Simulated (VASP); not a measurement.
Method: PBE GGA, VASP's PBE PAW potentials (set 64) (plane waves; VASP).

The input files of a VASP run:

**INCAR**
```
SYSTEM=MnSb
PREC=Accurate; ENCUT=400; LREAL=F
LASPH=T
EDIFF=1E-6; NELM=100; ALGO=Normal
LMAXMIX=4
ISMEAR=1; SIGMA=0.1
GGA=PE
MAGMOM=3.6 3.6 0.0 0.0
ISPIN=2
ISIF=2
LWAVE=F; LCHARG=F; LORBIT=10
```

KPOINTS:
```
kpoints
0
Gamma
  2 2 1
```

POSCAR:
```
MnSb
1
    2.0604710000    -3.6100190000     0.0000000000
    2.0604710000     3.6100190000     0.0000000000
    0.0000000000     0.0000000000     5.9004630000
Mn Sb
2 2
Direct
  0.0000000000   0.0000000000   0.5000000000
  0.0000000000   0.0000000000   0.0000000000
  0.3333330000   0.6666670000   0.2500000000
  0.6769530000   0.3436190000   0.7500000000
```

POTCAR, in this order: Mn_pv Sb (PBE.64 set). Program: vasp_std.

What VASP printed:

File OSZICAR:
```
       N       E                     dE             d eps       ncg     rms          rms(c)
DAV:   1     0.264862424015E+03    0.26486E+03   -0.16694E+04   480   0.113E+03
DAV:   2    -0.145326479180E+02   -0.27940E+03   -0.26981E+03   436   0.339E+02
DAV:   3    -0.283177128420E+02   -0.13785E+02   -0.13365E+02   440   0.833E+01
DAV:   4    -0.286100765151E+02   -0.29236E+00   -0.29111E+00   532   0.119E+01
DAV:   5    -0.286165110614E+02   -0.64345E-02   -0.64275E-02   496   0.198E+00    0.155E+01
DAV:   6    -0.306133316370E+02   -0.19968E+01   -0.62613E+01   472   0.562E+01    0.237E+01
DAV:   7    -0.266041929925E+02    0.40091E+01   -0.16296E+01   440   0.359E+01    0.599E+00
DAV:   8    -0.267339644035E+02   -0.12977E+00   -0.71666E-01   468   0.502E+00    0.246E+00
DAV:   9    -0.267178447660E+02    0.16120E-01   -0.13492E-01   482   0.197E+00    0.122E+00
DAV:  10    -0.267260828423E+02   -0.82381E-02   -0.16031E-02   450   0.800E-01    0.716E-01
DAV:  11    -0.267290854362E+02   -0.30026E-02   -0.41740E-03   468   0.422E-01    0.265E-01
DAV:  12    -0.267292321872E+02   -0.14675E-03   -0.66984E-04   460   0.170E-01    0.146E-01
DAV:  13    -0.267292998607E+02   -0.67673E-04   -0.18544E-04   474   0.111E-01    0.456E-02
DAV:  14    -0.267293092076E+02   -0.93470E-05   -0.41751E-05   444   0.579E-02    0.141E-02
DAV:  15    -0.267293073093E+02    0.18984E-05   -0.44204E-06   434   0.167E-02    0.570E-03
DAV:  16    -0.267293062775E+02    0.10318E-05   -0.10441E-06   246   0.699E-03    0.229E-03
DAV:  17    -0.267293058568E+02    0.42068E-06   -0.40709E-07   208   0.422E-03
   1 F= -.26729306E+02 E0= -.26729843E+02  d E =0.161030E-02  mag=     6.5000
```

### OUTCAR
```
------------------------ aborting loop because EDIFF is reached ----------------------------------------
  FORCE on cell =-STRESS in cart. coord.  units (eV):
  Direction    XX          YY          ZZ          XY          YZ          ZX
  --------------------------------------------------------------------------------------
  Total       -3.5257712     -4.1645824     -5.3095781      0.1833307      0.0000000      0.0000000
  in kB      -64.3535683    -76.0133657    -96.9122134      3.3462147      0.0000000      0.0000000
  external PRESSURE =     -79.0930491 kB  Pullay stress =       0.0000000 kB
  volume of cell :       87.78
      direct lattice vectors                 reciprocal lattice vectors
     2.060471000 -3.610019000  0.000000000     0.242662964 -0.138503426  0.000000000
     2.060471000  3.610019000  0.000000000     0.242662964  0.138503426  0.000000000
     0.000000000  0.000000000  5.900463000     0.000000000  0.000000000  0.169478226
 POSITION                                       TOTAL-FORCE (eV/Angst)
 -----------------------------------------------------------------------------------
      0.00000      0.00000      2.95023         0.020242      0.003944     -0.004994
      0.00000      0.00000      0.00000         0.020242      0.003944      0.004994
      2.06047      1.20334      1.47512         0.132097      0.047893      0.000000
      2.10286     -1.20334      4.42535        -0.172580     -0.055780      0.000000
 -----------------------------------------------------------------------------------
    total drift:                               -0.000035      0.000045      0.000000
  FREE ENERGIE OF THE ION-ELECTRON SYSTEM (eV)
  ---------------------------------------------------
  free  energy   TOTEN  =       -26.7293058568 eV

  energy  without entropy=      -26.7309161593  energy(sigma->0) =      -26.72984262

 total charge

# of ion       s       p       d       tot
------------------------------------------
    1        0.254   6.192   5.061  11.506
    2        0.254   6.192   5.061  11.506
    3        1.156   1.212   0.042   2.410
    4        1.156   1.212   0.042   2.410
--------------------------------------------------
tot          2.819  14.808  10.205  27.832

 magnetization (x)

# of ion       s       p       d       tot
------------------------------------------
    1        0.025   0.022   3.299   3.346
    2        0.025   0.022   3.299   3.346
    3        0.024  -0.126  -0.002  -0.104
    4        0.024  -0.125  -0.002  -0.104
--------------------------------------------------
tot          0.097  -0.206   6.594   6.485
```
(Selected blocks of OUTCAR.)

The moments were started parallel, and other spin orders were not tried in this run.

The compound is MnSb in the NiAs type structure. The cell was not relaxed at this level, atoms are displaced from their ideal sites. The k-mesh is coarse (spacing up to 1.06 per Å, 2π included), so the numbers may not be converged in it. The run is one of a series of settings (KPOINTS 2×2×1 Γ-centred mesh against the base run), some of them coarse on purpose.
